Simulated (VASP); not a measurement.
Output of a VASP run:

### OSZICAR
```
       N       E                     dE             d eps       ncg     rms          rms(c)
DAV:   1     0.551648729325E+02    0.55165E+02   -0.83946E+03   704   0.126E+03
DAV:   2    -0.186956258222E+02   -0.73860E+02   -0.68259E+02   932   0.248E+02
DAV:   3    -0.218489160669E+02   -0.31533E+01   -0.31337E+01   892   0.461E+01
DAV:   4    -0.219265068618E+02   -0.77591E-01   -0.77559E-01   916   0.689E+00
DAV:   5    -0.219278356245E+02   -0.13288E-02   -0.13287E-02   880   0.757E-01    0.311E+01
DAV:   6    -0.184162339575E+02    0.35116E+01   -0.18126E+01   812   0.304E+01    0.323E+01
DAV:   7    -0.182492319935E+02    0.16700E+00   -0.13271E+00   860   0.870E+00    0.239E+01
DAV:   8    -0.182396131029E+02    0.96189E-02   -0.27973E-01   856   0.496E+00    0.861E+00
DAV:   9    -0.182275707758E+02    0.12042E-01   -0.44678E-02   812   0.181E+00    0.727E-01
DAV:  10    -0.182277246413E+02   -0.15387E-03   -0.73634E-04   872   0.283E-01    0.619E-01
DAV:  11    -0.182279269160E+02   -0.20227E-03   -0.73723E-04   792   0.303E-01    0.970E-02
DAV:  12    -0.182279219746E+02    0.49415E-05   -0.67132E-05   828   0.730E-02    0.111E-01
DAV:  13    -0.182279212493E+02    0.72529E-06   -0.31106E-06   808   0.167E-02
   1 F= -.18227921E+02 E0= -.18227917E+02  d E =-.182279E+02
       N       E                     dE             d eps       ncg     rms          rms(c)
DAV:   1    -0.182337964812E+02   -0.58745E-02   -0.13147E-01   960   0.311E+00    0.815E-01
DAV:   2    -0.182286819620E+02    0.51145E-02   -0.10566E-02   840   0.886E-01    0.337E-01
DAV:   3    -0.182276281866E+02    0.10538E-02   -0.63337E-03  1060   0.522E-01    0.373E-01
DAV:   4    -0.182276784339E+02   -0.50247E-04   -0.39420E-04   936   0.147E-01    0.251E-01
DAV:   5    -0.182278584840E+02   -0.18005E-03   -0.25602E-04  1124   0.920E-02    0.242E-02
DAV:   6    -0.182278624183E+02   -0.39342E-05   -0.28068E-05  1052   0.403E-02    0.248E-02
DAV:   7    -0.182278640152E+02   -0.15969E-05   -0.44645E-06   900   0.210E-02    0.155E-03
DAV:   8    -0.182278641551E+02   -0.13997E-06   -0.33726E-07   384   0.454E-03
   2 F= -.18227864E+02 E0= -.18227862E+02  d E =0.570941E-04
       N       E                     dE             d eps       ncg     rms          rms(c)
DAV:   1    -0.182297987568E+02   -0.19347E-02   -0.36475E-02   972   0.164E+00    0.428E-01
DAV:   2    -0.182283642105E+02    0.14345E-02   -0.28513E-03   836   0.459E-01    0.175E-01
DAV:   3    -0.182280670071E+02    0.29720E-03   -0.17179E-03  1064   0.274E-01    0.194E-01
DAV:   4    -0.182280820512E+02   -0.15044E-04   -0.10840E-04   952   0.773E-02    0.130E-01
DAV:   5    -0.182281402319E+02   -0.58181E-04   -0.71013E-05  1120   0.471E-02    0.124E-02
DAV:   6    -0.182281411949E+02   -0.96293E-06   -0.69305E-06  1044   0.203E-02
   3 F= -.18228141E+02 E0= -.18228138E+02  d E =-.219946E-03
```

File OUTCAR:
```
------------------------ aborting loop because EDIFF is reached ----------------------------------------
  FORCE on cell =-STRESS in cart. coord.  units (eV):
  Direction    XX          YY          ZZ          XY          YZ          ZX
  --------------------------------------------------------------------------------------
  Total        0.0072394      0.0072394      0.0072394      0.0000000     -0.0000000      0.0000000
  in kB        0.3936187      0.3936187      0.3936187      0.0000000     -0.0000000      0.0000000
  external PRESSURE =       0.3936187 kB  Pullay stress =       0.0000000 kB
  volume of cell :       29.47
      direct lattice vectors                 reciprocal lattice vectors
     0.000000000  2.451527294  2.451527294    -0.203954490  0.203954490  0.203954490
     2.451527294  0.000000000  2.451527294     0.203954490 -0.203954490  0.203954490
     2.451527294  2.451527294  0.000000000     0.203954490  0.203954490 -0.203954490
 POSITION                                       TOTAL-FORCE (eV/Angst)
 -----------------------------------------------------------------------------------
      0.00000      0.00000      0.00000        -0.000000      0.000000     -0.000000
      2.45153      2.45153      2.45153         0.000000     -0.000000      0.000000
 -----------------------------------------------------------------------------------
    total drift:                                0.000000      0.000000      0.000000
  FREE ENERGIE OF THE ION-ELECTRON SYSTEM (eV)
  ---------------------------------------------------
  free  energy   TOTEN  =       -18.2281411949 eV

  energy  without entropy=      -18.2281352469  energy(sigma->0) =      -18.22813822

 reached required accuracy - stopping structural energy minimisation
```
(Selected blocks of OUTCAR.)

**POSCAR**
```
YN
1
    0.0000000000     2.4483600000     2.4483600000
    2.4483600000     0.0000000000     2.4483600000
    2.4483600000     2.4483600000     0.0000000000
Y N
1 1
Direct
  0.0000000000   0.0000000000   0.0000000000
  0.5000000000   0.5000000000   0.5000000000
```

Q: Reconstruct the remaining input files.

A: One answer among several that fit: the input of the run itself, PBE GGA, plane waves, VASP's PBE PAW potentials (set 64).

### INCAR
```
LREAL=.FALSE.
ALGO=Normal   # blocked Davidson
LCHARG=.FALSE.
SYSTEM=YN
ISIF=3
ISMEAR=0   # Gaussian
NELM=100   # most electronic steps
GGA=PE
EDIFF=1E-6   # SCF stop (eV)
NSW=60
LMAXMIX=4   # l cut-off of mixed one-centre charges
ENCUT=480   # plane-wave cut-off (eV)
LWAVE=.FALSE.
IBRION=2   # conjugate gradients
LASPH=.TRUE.   # aspherical one-centre terms
PREC=Accurate
SIGMA=0.05   # width (eV)
EDIFFG=-0.01
```

File KPOINTS:
```
Automatic mesh
0
Gamma
8 8 8
0 0 0
```

POTCAR, in this order: Y_sv N (PBE.64 set). Program: vasp_std.

The structure comes from a computed database's YN entry (Fm-3m); how it stands against other phases isn't given here. This run relaxes it. Symmetry was kept, so distortions that lower it aren't found.
